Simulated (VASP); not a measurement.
```yaml
crystal:
  lattice:
    - [-1.74500, 1.74500, 1.74500]
    - [1.74500, -1.74500, 1.74500]
    - [1.74500, 1.74500, -1.74500]
  atoms:
    - { symbol: Li, position: [0.00000, 0.00000, 0.00000] }
```

The base run (VASP): PBE GGA, plane waves, VASP's PBE PAW potentials (set 64). Settings: 520 eV cut-off, 13×13×13 Γ-centred mesh, first-order Methfessel-Paxton smearing of 0.10 eV, potentials Li_sv.

The base run took about 10 core-seconds. Costs are core time on shared hosts, one run each; read them as rough ratios.

Pressures at a finite cut-off, here 520 eV, hold a Pulay part, which a PBE run at 800 eV puts under 0.2 GPa. This was not checked for the meta-GGAs.

```tsv
setting	cost over the base run	electronic steps	pressure (GPa)
base run	reference	10	-0.70
IVDW = 13	within a factor of 2	10	-0.84
GGA = AM	within a factor of 2	10	-0.46
GGA = RE	within a factor of 2	10	-0.16
GGA = PS	within a factor of 2	10	-0.72
GGA removed, LMIXTAU = .TRUE., METAGGA = R2SCAN	about 6 times	24	-0.43
GGA removed, LMIXTAU = .TRUE., METAGGA = TPSS	about 10 times	35	-1.21
```

Left out are runs that failed, have no time on record or changed the cell.

The compound is Li in the bcc structure. The cell was not relaxed at this level. The TPSS pressure is suspect: published TPSS lattice constants of Li are slightly longer than PBE's, so its pressure in this cell should be less negative than PBE's, not more. Don't read it as the functional's own behaviour.
